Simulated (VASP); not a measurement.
The run uses PBEsol GGA with VASP's PBE PAW potentials (set 64) (plane waves; VASP).

VASP input:

KPOINTS:
```
Automatic mesh
0
Gamma
8 8 5
0 0 0
```

POSCAR:
```
ZrSe2
1
    1.8682357727    -3.2358795005    -0.0000000000
    1.8682357727     3.2358795005    -0.0000000000
    0.0000000000     0.0000000000     6.1259565768
Zr Se
1 2
Direct
  0.0000000000   0.0000000000   0.0000000000
  0.3333330000   0.6666670000   0.2586873270
  0.6666670000   0.3333330000   0.7413126730
```

INCAR:
```
SYSTEM = ZrSe2
PREC = Accurate
ENCUT = 400
EDIFF = 1E-8
NELM = 100
ALGO = Normal
LREAL = .FALSE.
LASPH = .TRUE.
ISMEAR = 0
SIGMA = 0.01
GGA = PS
LMAXMIX = 4
LWAVE = .FALSE.
LCHARG = .FALSE.
IBRION = 8
NSW = 1
LEPSILON = .TRUE.
```

POTCAR, in this order: Zr_sv Se (PBE.64 set). Program: vasp_std.

**Question.** What will the output report for the number of irreducible k-points (NKPTS), number of bands (NBANDS), largest plane-wave count, number of space-group operations, FFT grid (NGX, NGY, NGZ)?

**Answer.** 
| Quantity | Value |
|---|---|
| number of irreducible k-points (NKPTS) | 40 |
| number of bands (NBANDS) | 16 |
| largest plane-wave count | 1364 |
| number of space-group operations | 12 |
| FFT grid (NGX, NGY, NGZ) | 24 × 24 × 40 |

The compound is ZrSe2 in the 1T layered structure. It was relaxed first.
